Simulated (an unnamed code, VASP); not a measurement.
**BeS (honeycomb BeS monolayer): VASP beside the unnamed code**

Wanted: the spread between two codes on one cell, functional and k mesh. The structure shown is the end of the unnamed-code relaxation below.

Program: the unnamed code. Level of theory: plane waves, with VASP 6.6.1 beside it; PBE with D3(BJ). Results are calculated unless marked as measured.

## (1) The starting structure

The cell holds 2 atoms: 1 S and 1 Be. Its edges and angles: a = 3.441 Å, b = 3.441 Å, c = 31.000 Å, α = 90.0°, β = 90.0°, γ = 120.0°. Vacuum lies along c.

## (2) the unnamed code: relaxation, PBE with D3(BJ)

The unnamed code runs on its default PAW (the set named soft_2) files.

This run makes the geometry at which the two programs are then compared.

input.yaml reads:

```yaml
crystal:
  lattice:
    - [3.46, 0.0, 0.0]
    - [-1.73, 2.9964478971, 0.0]
    - [0.0, 0.0, 31.0]
  atoms:
    - { symbol: S, position: [0.6666666667, 0.3333333333, 0.5] }
    - { symbol: Be, position: [0.3333333333, 0.6666666667, 0.5] }
  periodic: [true, true, false]
kpoints:
  mp_grid: { grid: [12, 12, 1] }
hamiltonian:
  xc: pbe
  dispersion: d3bj
scf:
  occupations: { method: fermi_dirac, width: 0.05 }
  convergence: { dr2_threshold: 1.0e-09 }
relax:
  f_tol: 0.004
  max_steps: 90
  cell: {}
output:
  write_potential: true
  write_density: true
  volumetric_format: npy
```

Command:

```sh
$ dft run input.yaml --threads 2 --pin off --max-ram 3072MiB --backend cpu --events-out ev --progress --plain --runs-dir out
```

Numbers of over 12 decimals in the logs are rounded to 6 here.

The program printed:

```text
Warning: relax.cell: scf.convergence.dr2_threshold = 1e-9 eV is looser than the 2e-10 eV advised for a relaxation that steers and ends on the stress (1e-10 eV for each atom of the cell: 2). What an SCF threshold leaves in a stress goes as its square root, and in the free energy as the threshold itself, and one threshold admits the most on a small cell: [figures from the program's tests cut] Set scf.convergence.dr2_threshold to 2e-10 eV or tighter. The threshold is an SCF's pass mark: one that does not reach it within its budget of iterations ends unconverged, or closes short of it on a stop that the run arms, and scf.convergence.dr2_threshold's page says what that costs each kind of run
Engine: dft, x86_64-unknown-linux-gnu
Pseudopotentials: kind: paw
Pseudopotential: S, paw, valence charge 6, recommended cutoff 420 eV (normal), S.paw
Pseudopotential: Be, paw, valence charge 2, recommended cutoff 420 eV (normal), Be.paw
Functional definition: PBE
  parameter kappa = 0.804
  parameter beta = 0.066725
  exchange = pbe_x(kappa = kappa, mu = beta*pi^2/3)
  correlation = pbe_c(beta = beta)
Crystal: 2 atoms, lattice volume = 321.399 Å³
Basis set: ecut = 420 eV, 6217 PW (Γ), exchange–correlation on 48×48×432 points (8 copies of the dense FFT grid, shifted against one another)
Bands: 8, of which v1, the nominal top of the filled ones, is band 4 counted from 1 (3 counted from 0)
Symmetry: 12 space group operations
Space group: P-6m2 (ITA 187), of the structure as read, at distance tolerance 6.8e-5 Å
k-points: 19 of 144 (time reversal used)
Non-local potential: S, projectors of the file, l = 0: 2, l = 1: 2, l = 2: 2
Non-local potential: Be, projectors of the file, l = 0: 2, l = 1: 2, l = 2: 1
PAW form: soft (Blöchl's): semilocal exchange-correlation on the pseudo side does not see the compensation charge
PAW one-centre angular grid: S, 110 points (default); XC on 64 Gauss nodes
PAW one-centre angular grid: Be, 110 points (default); XC on 64 Gauss nodes
Initial density: superposition of atomic densities (neutral atoms: chi_scale 0, normalization atom), corrected by the library's trained network
Initial wavefunctions: pseudopotential atomic-orbital guess
Functional: x = pbe(κ = 0.804, μ = 0.219515), c = pbe(β = 0.066725)
SCF iter   1: F=—  HF=-996.802954 eV  |F-HF|=—  |Δ(HF+E_count)|=         —  Δρ=6.75e-4  dr2=6.94e-3  ethr=1.77e-3  ⟨swp⟩=12.6  Hψ=2107  notcnv=0
preconditioner: auto → none  [insulator: Δε(μ)=4.431 eV  Ē_g=11.201 eV  σ=0.050 eV  W_gap=1.00  n_scr=14 (ndim 8)  ℏωp=5.9 eV  f_vac=0.839  D(μ)=0.00/eV (n_scr^D=0)  ε∞_Penn≈1.3]
SCF iter   2: F=—  HF=-996.799765 eV  |F-HF|=—  |Δ(HF+E_count)|=   3.19e-3  Δρ=3.29e-4  dr2=8.40e-4  ethr=8.68e-5  ⟨swp⟩=3.5  Hψ=483  notcnv=0
SCF iter   3: F=—  HF=-996.799388 eV  |F-HF|=—  |Δ(HF+E_count)|=   3.76e-4  Δρ=7.41e-5  dr2=4.08e-5  ethr=1.05e-5  ⟨swp⟩=2.8  Hψ=291  notcnv=0
SCF iter   4: F=—  HF=-996.799416 eV  |F-HF|=—  |Δ(HF+E_count)|=   2.81e-5  Δρ=1.80e-5  dr2=9.70e-7  ethr=5.10e-7  ⟨swp⟩=2.5  Hψ=307  notcnv=0
SCF iter   5: F=—  HF=-996.799439 eV  |F-HF|=—  |Δ(HF+E_count)|=   2.27e-5  Δρ=7.75e-6  dr2=2.86e-7  ethr=1.21e-8  ⟨swp⟩=3.3  Hψ=354  notcnv=0
SCF iter   6: F=—  HF=-996.799439 eV  |F-HF|=—  |Δ(HF+E_count)|=   9.67e-8  Δρ=1.64e-6  dr2=1.24e-8  ethr=3.58e-9  ⟨swp⟩=2.4  Hψ=283  notcnv=0
SCF iter   7: F=-996.799439 eV  HF=-996.799439 eV  |F-HF|=1.69e-9  |Δ(HF+E_count)|=   2.03e-8  Δρ=2.99e-7  dr2=3.09e-10  ethr=1.25e-11  ⟨swp⟩=10.6  Hψ=946  notcnv=0
SCF 1 converged in 7 iterations: F = -996.799439 eV  dr2 = 3.09e-10
  greatest PAW one-centre occupation: 0.847 electrons in one spin orbital (limit 2), on the S atom at site 0 (counted from 0), in its partial waves of l = 0
relax step   1: F+E_penalty+E_count = -996.79943897 eV  Δ(F+E_penalty+E_count) = +0.000e0 eV  max|allowed force component| = 7.401e-17 eV/Å  Δτ_max = 0.0000 Å  P = -0.601 N/m  Ω = 321.399 Å³  fix = [c, alpha, beta]  reactions: c -0.000 N/m  (7 SCF iters, accepted)
[...]
relax step   2: F+E_penalty+E_count = -996.80086248 eV  Δ(F+E_penalty+E_count) = -1.424e-3 eV  max|allowed force component| = 2.151e-16 eV/Å  Δτ_max = 0.0000 Å  P = -0.354 N/m  Ω = 319.930 Å³  energy of the carried Pulay correction = +8.822e-6 eV  fix = [c, alpha, beta]  reactions: c -0.000 N/m  (5 SCF iters, accepted)
[...]
relax step   3: F+E_penalty+E_count = -996.80160888 eV  Δ(F+E_penalty+E_count) = -7.464e-4 eV  max|allowed force component| = 3.053e-16 eV/Å  Δτ_max = 0.0000 Å  P = +0.008 N/m  Ω = 317.838 Å³  energy of the carried Pulay correction = +2.146e-5 eV  fix = [c, alpha, beta]  reactions: c +0.000 N/m  (5 SCF iters, accepted)
[...]
relax step   4: F+E_penalty+E_count = -996.80158852 eV  Δ(F+E_penalty+E_count) = +2.036e-5 eV  max|allowed force component| = 3.053e-16 eV/Å  Δτ_max = 0.0000 Å  P = +0.008 N/m  Ω = 317.838 Å³  fix = [c, alpha, beta]  reactions: c +0.000 N/m  stress off target by 8.03e-3 N/m on what of the cell is left free  SCF on the basis re-selected at this cell (its energy is not comparable with the rows above)  (6 SCF iters)
basis re-selected at this cell: Δ(F+E_penalty+E_count) = +2.036e-5 eV, ΔP = -0.000 N/m vs the last step (what re-selecting the basis moved, of the pressure what is left beyond the Pulay correction that the steps carried, after the strain that the cell walked since its last selection, with what the two solves' SCF thresholds leave and, on support functions, any second-order correction that the steps lacked; it is no m [...]
SCF converged after 6 iterations
an eigenvalue changed by more than its tolerance at an iteration that met the thresholds in force, so the SCF went on 1 time: the last check found none over its tolerance
Free energy (F): -996.801589 eV
Harris-Foulkes:  -996.801589 eV  (|F-HF|=5.80e-12)
Internal energy: -996.801589 eV  (E = F + TS)
E sigma→0 (E₀):  -996.801589 eV
Fermi energy:    -4.192987 eV
--- Per-component energies (eV) ---
  E_band       = -86.754131
  E_kinetic    = 127.111964
  E_local      = -4144.334482  (includes V_loc(G=0)·N_el)
  E_nonlocal   = 33.074221
  E_hartree    = 2005.726235
  E_xc         = -116.442942
  E_vxc        = -107.556917  (∫ρ·V_xc dr)
  E_paw        = -660.039692  (= ΣΔE_a)
  E_vpaw       = -6.501345  (= ΣTr[D̂ρ^β])
  E_aug_tail   = 0.000001  (compensation charges beyond the density's cutoff)
  E_ewald      = 1758.348559
  E_disp       = -0.245452  (pairwise vdW)
  E_smearing   = -0.000000  (= −TS)
  E_closure    = 0.000000  (closes the sum)
  Σ components = -996.801589   (vs F -996.801589, Δ=0.00e0)
--- Forces (eV/Å), atoms counted from 1 ---
  atom   1  S     -0.00000000    -0.00000000    -0.00000000
  atom   2  Be    -0.00000000    -0.00000000    -0.00000000
  max |Σ_I F_I| component: 1.02e-15 eV/Å
--- 2D stress c σ (N/m, compression-positive) ---
        0.008031       0.000000      -0.000000
        0.000000       0.008031       0.000000
       -0.000000       0.000000       0.000000
  P = ½ c Tr σ = 0.0080 N/m
--- Band table (eV; the first three rows and the last of 19) ---
  k-point 0: bands = ["-18.6174", "-8.5072", "-6.9665", "-6.9665", "-1.4133 (-1.4133°)", "-0.2581 (-0.2600°)", "0.1628", "0.1684"]
  k-point 1: bands = ["-18.5613", "-8.4239", "-7.3274", "-7.0965", "-1.2540 (-1.2540°)", "-0.1582 (-0.1597°)", "0.0115", "0.3433"]
  k-point 2: bands = ["-18.4005", "-8.1858", "-8.1804", "-7.4143", "-0.9174 (-0.9174°)", "-0.0994 (-0.0995°)", "0.0988", "0.7133"]
  k-point 18: bands = ["-17.4043", "-10.2900", "-10.1214", "-6.4220", "-1.8084", "1.6663", "3.0745", "3.3102"]
  ° read free of the cell's end (the report's vacuum.weakly_bound_levels)
--- Relaxed structure (3 steps of the walk, 3 accepted, 1 SCFs on fresh bases) ---
  F+E_penalty+E_count = -996.80158852 eV   max|allowed force component| = 3.053e-16 eV/Å   (the final SCF, on the basis selected at the relaxed cell)
  cell:  # Å, volume = 317.8382 Å³
    - [3.440780, 0, 0]
    - [-1.720390, 2.979803, 0]
    - [0, 0, 31.0]
  atoms:
    - { symbol: S, position: [0.666667, 0.333333, 0.5] }
    - { symbol: Be, position: [0.333333, 0.666667, 0.5] }
```

It took 13 s on 2 threads of Intel Xeon at 2.70GHz, shared host; peak memory 0.5 GiB.

## (3) VASP: single point, PBE with D3(BJ)

The same cell, functional, mesh and smearing now go to VASP, with its own data sets.

Lines of VASP's logs that name or quote its potential files are left out.

INCAR reads:

```
SYSTEM = BeS
PREC = Accurate
ENCUT = 520
EDIFF = 1E-06
NELM = 120
ISMEAR = -1
SIGMA = 0.05
LREAL = .FALSE.
ALGO = Normal
GGA = PE
IVDW = 12
NBANDS = 10
LORBIT = 11
LWAVE = .FALSE.
LCHARG = .FALSE.
ISIF = 2
LDIPOL = .TRUE.
IDIPOL = 3
DIPOL = 0.5 0.5 0.5
LVHAR = .TRUE.
LASPH = .TRUE.
GGA_COMPAT = .FALSE.
EFERMI = MIDGAP
NELMDL = -8
```

POSCAR reads:

```
BeS
1.0
    3.4407797689      0.0000000000      0.0000000000
   -1.7203898845      2.9798026887      0.0000000000
    0.0000000000      0.0000000000     31.0000000000
S Be
1 1
Direct
    0.6666666667      0.3333333333      0.5000000000
    0.3333333334      0.6666666666      0.5000000000
```

KPOINTS reads:

```
Automatic mesh
0
Gamma
12 12 1
0 0 0
```

Potentials, in the order of the species: S and Be (PBE family, release 64).

Command:

```sh
$ mpirun -np 1 vasp_std
```

The program printed:

```text
[banner, memory and clock lines left out]
running    1 mpi-ranks, on    1 nodes
 distrk:  each k-point on    1 cores,    1 groups
 distr:  one band on    1 cores,    1 groups

 POSCAR found type information on POSCAR S Be
 POSCAR found :  2 types and       2 ions
 LDA part: xc-table for (Slater+PW92), standard interpolation
 POSCAR, INCAR and KPOINTS ok, starting setup
 FFT: planning ... GRIDC
 FFT: planning ... GRID_SOFT
 FFT: planning ... GRID
 WAVECAR not read
 entering main loop
       N       E                     dE             d eps       ncg     rms          rms(c)
DAV:   1     0.590951349629E+02    0.59095E+02   -0.22412E+03   380   0.492E+02
DAV:   2    -0.211778317867E+01   -0.61213E+02   -0.50479E+02   606   0.773E+01
DAV:   3    -0.981014937541E+01   -0.76924E+01   -0.76834E+01   492   0.445E+01
DAV:   4    -0.996454642652E+01   -0.15440E+00   -0.15438E+00   670   0.736E+00
DAV:   5    -0.996478741606E+01   -0.24099E-03   -0.24097E-03   588   0.299E-01
DAV:   6    -0.996478899344E+01   -0.15774E-05   -0.15774E-05   628   0.179E-02
DAV:   7    -0.996478899684E+01   -0.34001E-08   -0.33278E-08   630   0.828E-04
DAV:   8    -0.996478899682E+01    0.20236E-10    0.20770E-10   654   0.373E-05    0.511E+00
DAV:   9    -0.969777308293E+01    0.26702E+00   -0.38465E-01   552   0.267E+00    0.381E+00
DAV:  10    -0.961093348557E+01    0.86840E-01   -0.40539E-01   622   0.300E+00    0.984E-01
DAV:  11    -0.960518143743E+01    0.57520E-02   -0.28251E-02   582   0.761E-01    0.130E-01
DAV:  12    -0.960438446897E+01    0.79697E-03   -0.89789E-04   582   0.195E-01    0.854E-02
DAV:  13    -0.960358675663E+01    0.79771E-03   -0.18268E-03   556   0.163E-01    0.112E-01
DAV:  14    -0.960336961885E+01    0.21714E-03   -0.31794E-04   562   0.834E-02    0.234E-02
DAV:  15    -0.960405654424E+01   -0.68693E-03   -0.32621E-04   512   0.807E-02    0.127E-02
DAV:  16    -0.960420502265E+01   -0.14848E-03   -0.56055E-06   520   0.146E-02    0.834E-03
DAV:  17    -0.960463844278E+01   -0.43342E-03   -0.30636E-05   462   0.212E-02    0.888E-03
DAV:  18    -0.960468584039E+01   -0.47398E-04   -0.13119E-06   604   0.467E-03    0.286E-03
DAV:  19    -0.960485640850E+01   -0.17057E-03   -0.17210E-05   418   0.115E-02    0.859E-04
DAV:  20    -0.960487188510E+01   -0.15477E-04   -0.70224E-07   588   0.264E-03    0.866E-04
DAV:  21    -0.960488917143E+01   -0.17286E-04   -0.10775E-06   460   0.269E-03    0.400E-04
DAV:  22    -0.960489148093E+01   -0.23095E-05   -0.30035E-08   622   0.609E-04    0.130E-04
DAV:  23    -0.960489364145E+01   -0.21605E-05   -0.44971E-08   474   0.573E-04    0.301E-04
DAV:  24    -0.960489425474E+01   -0.61329E-06   -0.34593E-09   564   0.225E-04
   1 F= -.98503757E+01 E0= -.98503757E+01  d E =-.530529E-20
```

From OUTCAR (step 3):

```text
ion  position               nearest neighbor table
   1  0.667  0.333  0.500-   2 1.99   2 1.99   2 1.99
   2  0.333  0.667  0.500-   1 1.99   1 1.99   1 1.99

  LATTYP: Found a hexagonal cell.
 ALAT       =     3.4407797689
 C/A-ratio  =     9.0095856411

 Subroutine GETGRP returns: Found 12 space group operations
 (whereof 12 operations were pure point group operations)

The static configuration has the point symmetry D_3h.

 Found     19 irreducible k-points:

   k-points           NKPTS =     19   k-points in BZ     NKDIM =     19   number of bands    NBANDS=     10

   dimension x,y,z NGX =    28 NGY =   28 NGZ =  240
   dimension x,y,z NGXF=    56 NGYF=   56 NGZF=  480

   ENCUT  =  520.0 eV  38.22 Ry    6.18 a.u.   6.40  6.40 57.64*2*pi/ulx,y,z

   NELECT =       8.0000    total number of electrons

 k-points in reciprocal lattice and weights: Automatic mesh
   0.00000000  0.00000000  0.00000000       0.007
   0.08333333  0.00000000  0.00000000       0.042
   0.16666667  0.00000000  0.00000000       0.042
   0.25000000  0.00000000  0.00000000       0.042
   0.33333333  0.00000000  0.00000000       0.042
   0.41666667  0.00000000  0.00000000       0.042
   0.50000000  0.00000000  0.00000000       0.021
   0.08333333  0.08333333  0.00000000       0.042
   0.16666667  0.08333333  0.00000000       0.083
[...]
0.33333333  0.25000000  0.00000000       0.083
   0.33333333  0.33333333  0.00000000       0.014

 dipolmoment           0.000000      0.000000     -0.000000 electrons x Angstroem

 average (electrostatic) potential at core
       1 -95.2129       2 -43.8878

 E-fermi :  -3.2754

 k-point     1 :       0.0000    0.0000    0.0000
  band No.  band energies     occupation
      1     -17.7079      2.00000
      2      -7.6038      2.00000
      3      -6.0484      2.00000
      4      -6.0484      2.00000
      5      -0.5065      0.00000
      6       0.6442      0.00000
      7       0.8881      0.00000
      8       1.1021      0.00000
      9       1.1021      0.00000
    ...

 k-point     2 :       0.0833    0.0000    0.0000
  band No.  band energies     occupation
      1     -17.6517      2.00000
      2      -7.5206      2.00000
      3      -6.4100      2.00000
      4      -6.1787      2.00000
      5      -0.3469      0.00000
      6       0.7445      0.00000
      7       0.9315      0.00000
      8       1.0306      0.00000
      9       1.2925      0.00000
    ...

 k-point     3 :       0.1667    0.0000    0.0000
  band No.  band energies     occupation
      1     -17.4906      2.00000
      2      -7.2776      2.00000
      3      -7.2697      2.00000
      4      -6.4972      2.00000
      5      -0.0080      0.00000
      6       0.8267      0.00000
      7       1.0032      0.00000
      8       1.3740      0.00000
      9       1.6085      0.00000
    ...

 Edisp (eV)   -0.24548

  Total       0.00465     0.00465    -0.00811    -0.00000     0.00000     0.00000
  in kB       0.02344     0.02344    -0.04088    -0.00000     0.00000     0.00000
  external pressure =        0.00 kB  Pullay stress =        0.00 kB

  energy-cutoff  :      520.00
  volume of cell :      317.84
      direct lattice vectors                 reciprocal lattice vectors
     3.440779769  0.000000000  0.000000000     0.290631795  0.167796345  0.000000000
    -1.720389885  2.979802689  0.000000000     0.000000000  0.335592690  0.000000000
     0.000000000  0.000000000 31.000000000     0.000000000  0.000000000  0.032258065

 POSITION                                       TOTAL-FORCE (eV/Angst)
 -----------------------------------------------------------------------------------
      1.72039      0.99327     15.50000         0.000000     -0.000000      0.000000
      0.00000      1.98654     15.50000        -0.000000      0.000000      0.000000
 -----------------------------------------------------------------------------------
    total drift:                               -0.000000      0.000000      0.000000

  FREE ENERGIE OF THE ION-ELECTRON SYSTEM (eV)
  ---------------------------------------------------
  free  energy   TOTEN  =        -9.8503756522 eV

  energy  without entropy=       -9.8503756522  energy(sigma->0) =       -9.85037565

 vacuum level on the upper side and lower side of the slab         0.904         0.904

 total charge
# of ion       s       p       d       tot
------------------------------------------
    1        1.298   2.556   0.000   3.854
    2        0.421   0.667   0.000   1.088
--------------------------------------------------
tot          1.719   3.223   0.000   4.942

[... 3 further parts left out ...]
```

## (4) Differences

Known differences besides the potentials themselves: the unnamed code cuts the interaction across the vacuum, VASP repeats the sheet with a dipole correction (LDIPOL); the cutoff is 420 eV in the unnamed code and 520 eV in VASP. Total energies have different zeros and are not compared.

The two programs side by side:

```
              quantity  unnamed  VASP  difference
gap on the k mesh (eV)   4.476  4.498      -0.022
```

A gap on the mesh is an upper bound, since the band edges may lie between its points. Where the cell holds vacuum, a pressure given here is an average over it and none of the material.

## (5) Summary of results

| Quantity | Value |
| --- | --- |
| difference in gap on the k mesh (single point, PBE with D3(BJ)) | -0.022 eV |

What this shows: The difference in gap on the k mesh is -0.022 eV (single point, PBE with D3(BJ)), within the 0.08 eV picked in this series as the mark of a large difference. How closely two codes agree says nothing of how well the functional describes the real material.

[Lines on the potential files, build, host, timing and source positions are cut from VASP's logs without a mark.]

[Logs are printed without paths, hosts, clocks, repeated set-up lines and the standing remarks that a program may print on its own settings, such as how far it seeks lower states.]

[Hosts, paths, dates, database ids (printed as entryN), source tags and the programs' standing remarks are cut or masked in the printed files.]

[VASP runs that did not converge can be left out without a line of their own.]
